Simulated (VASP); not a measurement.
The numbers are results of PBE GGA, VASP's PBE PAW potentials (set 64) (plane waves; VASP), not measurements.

The input files of a VASP run:

POSCAR:
```
KF
1
    0.0000000000     2.5306948530     2.5306948530
    2.5306948530     0.0000000000     2.5306948530
    2.5306948530     2.5306948530     0.0000000000
K F
1 1
Direct
  0.0000000000   0.0000000000   0.0000000000
  0.5000000000   0.5000000000   0.5000000000
```

File KPOINTS:
```
kpoints
0
Gamma
 9 9 9
```

### INCAR
```
# general
SYSTEM   =  KF
PREC     =  Accurate
ENCUT    =  620
LREAL    =  F
LASPH    =  T

# electronic loop
EDIFF    =  1E-6
NELM     =  100
ALGO     =  Normal

# smearing
ISMEAR   =  0
SIGMA    =  0.05

# functional
GGA      =  PE

# ions
IBRION   =  2
NSW      =  40
ISIF     =  3
EDIFFG   =  -0.02
PSTRESS  =  200

# output
LWAVE    =  F
LCHARG   =  F
```

POTCAR, in this order: K_sv F (PBE.64 set). Program: vasp_std.

The resulting files:

**OUTCAR**
```
 ion  position               nearest neighbor table
   1  0.000  0.000  0.000-   2 2.53   2 2.53   2 2.53   2 2.53   2 2.53   2 2.53
   2  0.500  0.500  0.500-   1 2.53   1 2.53   1 2.53   1 2.53   1 2.53   1 2.53
  LATTYP: Found a face centered cubic cell.
 ALAT       =     5.0613897060
 Subroutine PRICEL returns:
 Original cell was already a primitive cell.
 Subroutine GETGRP returns: Found 48 space group operations
The static configuration has the point symmetry O_h .
The dynamic configuration has the point symmetry O_h .
 Subroutine INISYM returns: Found 48 space group operations
 Subroutine IBZKPT returns following result:
 Found     35 irreducible k-points:

 Following reciprocal coordinates:
            Coordinates               Weight
  0.000000  0.000000  0.000000      1.000000
  0.111111  0.000000  0.000000      8.000000
  0.222222  0.000000  0.000000      8.000000
  0.333333  0.000000  0.000000      8.000000
  0.444444  0.000000  0.000000      8.000000
  0.111111  0.111111  0.000000      6.000000
  0.222222  0.111111  0.000000     24.000000
  0.333333  0.111111  0.000000     24.000000
  0.444444  0.111111  0.000000     24.000000
...
```

OSZICAR:
```
       N       E                     dE             d eps       ncg     rms          rms(c)
DAV:   1     0.137103860589E+03    0.13710E+03   -0.97194E+03   840   0.152E+03
DAV:   2    -0.351212958620E+01   -0.14062E+03   -0.12691E+03  1032   0.359E+02
DAV:   3    -0.917130499754E+01   -0.56592E+01   -0.56215E+01  1068   0.697E+01
DAV:   4    -0.933746581457E+01   -0.16616E+00   -0.16600E+00  1264   0.110E+01
DAV:   5    -0.933906570664E+01   -0.15999E-02   -0.15999E-02  1072   0.125E+00    0.678E+00
DAV:   6    -0.811770119958E+01    0.12214E+01   -0.42383E+00   908   0.210E+01    0.500E+00
DAV:   7    -0.810062703829E+01    0.17074E-01   -0.12268E-01  1120   0.335E+00    0.305E+00
DAV:   8    -0.809988797091E+01    0.73907E-03   -0.48091E-02   912   0.271E+00    0.219E-01
DAV:   9    -0.810087388713E+01   -0.98592E-03   -0.64686E-03  1116   0.700E-01    0.116E-01
DAV:  10    -0.810146334953E+01   -0.58946E-03   -0.12322E-03   888   0.385E-01    0.526E-02
DAV:  11    -0.810145799307E+01    0.53565E-05   -0.46135E-04   984   0.207E-01    0.258E-02
DAV:  12    -0.810144334600E+01    0.14647E-04   -0.83193E-05  1028   0.868E-02    0.453E-03
DAV:  13    -0.810144341803E+01   -0.72025E-07   -0.42156E-06   964   0.225E-02
   1 F= -.40550440E+01 E0= -.40550440E+01  d E =-.405504E+01
       N       E                     dE             d eps       ncg     rms          rms(c)
DAV:   1    -0.108236858056E+02   -0.27222E+01   -0.67011E+01   996   0.976E+01    0.151E+01
DAV:   2    -0.798742551350E+01    0.28363E+01   -0.10147E+01   852   0.332E+01    0.429E+00
DAV:   3    -0.766202295194E+01    0.32540E+00   -0.66609E-01  1496   0.104E+01    0.169E+00
DAV:   4    -0.762203408579E+01    0.39989E-01   -0.20839E-01  1540   0.423E+00    0.134E+00
DAV:   5    -0.763133063982E+01   -0.92966E-02   -0.15203E-02  1300   0.114E+00    0.219E-01
DAV:   6    -0.763223197022E+01   -0.90133E-03   -0.18281E-03  1444   0.367E-01    0.111E-01
DAV:   7    -0.763255952968E+01   -0.32756E-03   -0.46446E-04  1584   0.190E-01    0.177E-02
DAV:   8    -0.763255879457E+01    0.73512E-06   -0.16998E-05  1416   0.405E-02    0.310E-03
DAV:   9    -0.763255868186E+01    0.11270E-06   -0.41920E-07   716   0.600E-03
   2 F= -.41506227E+01 E0= -.41506227E+01  d E =-.955787E-01
       N       E                     dE             d eps       ncg     rms          rms(c)
DAV:   1    -0.802470427199E+01   -0.39215E+00   -0.48524E+00   956   0.261E+01    0.359E+00
DAV:   2    -0.782468985986E+01    0.20001E+00   -0.73279E-01   932   0.899E+00    0.959E-01
DAV:   3    -0.780024845376E+01    0.24441E-01   -0.41921E-02  1384   0.250E+00    0.865E-01
DAV:   4    -0.779738295163E+01    0.28655E-02   -0.12070E-02  1476   0.934E-01    0.653E-01
DAV:   5    -0.779804880278E+01   -0.66585E-03   -0.11931E-03  1308   0.209E-01    0.129E-01
DAV:   6    -0.779814834038E+01   -0.99538E-04   -0.42894E-04  1432   0.151E-01    0.258E-02
DAV:   7    -0.779814312245E+01    0.52179E-05   -0.77365E-06   952   0.320E-02    0.287E-03
DAV:   8    -0.779814289501E+01    0.22744E-06   -0.50423E-07   660   0.757E-03
   3 F= -.41688441E+01 E0= -.41688441E+01  d E =-.113800E+00
```

### OUTCAR
```
------------------------ aborting loop because EDIFF is reached ----------------------------------------
  FORCE on cell =-STRESS in cart. coord.  units (eV):
  Direction    XX          YY          ZZ          XY          YZ          ZX
  --------------------------------------------------------------------------------------
  Total        3.6300043      3.6300043      3.6300043      0.0000000      0.0000000     -0.0000000
  in kB      200.0388814    200.0388814    200.0388814      0.0000000      0.0000000     -0.0000000
  external PRESSURE =       0.0388814 kB  Pullay stress =     200.0000000 kB
  volume of cell :       29.07
      direct lattice vectors                 reciprocal lattice vectors
    -0.000000000  2.440569073  2.440569073    -0.204870252  0.204870252  0.204870252
     2.440569073  0.000000000  2.440569073     0.204870252 -0.204870252  0.204870252
     2.440569073  2.440569073 -0.000000000     0.204870252  0.204870252 -0.204870252
  FREE ENERGIE OF THE ION-ELECTRON SYSTEM (eV)
  ---------------------------------------------------
  free  energy   TOTEN  =        -7.7981428950 eV

  energy  without entropy=       -7.7981428950  energy(sigma->0) =       -7.79814290
  enthalpy is  TOTEN    =        -4.1688441393 eV   P V=        3.6292987557

 reached required accuracy - stopping structural energy minimisation
```
(Selected blocks of OUTCAR.)

CONTCAR:
```
KF
   1.00000000000000
    -0.0000000000000000    2.4405690733173047    2.4405690733173047
     2.4405690733173047    0.0000000000000000    2.4405690733173047
     2.4405690733173047    2.4405690733173047   -0.0000000000000000
  K               F
     1     1
Direct
     0.0000000000000000    0.0000000000000000    0.0000000000000000
     0.5000000000000000    0.5000000000000000    0.5000000000000000
```

Energy and stress use the plane-wave basis of the starting cell.

The compound is KF in the rock salt structure. This run relaxes it under an external pressure of 20 GPa, where real KF takes the caesium chloride structure instead, so the result is for a metastable phase. Symmetry was kept, so distortions that lower it aren't found.
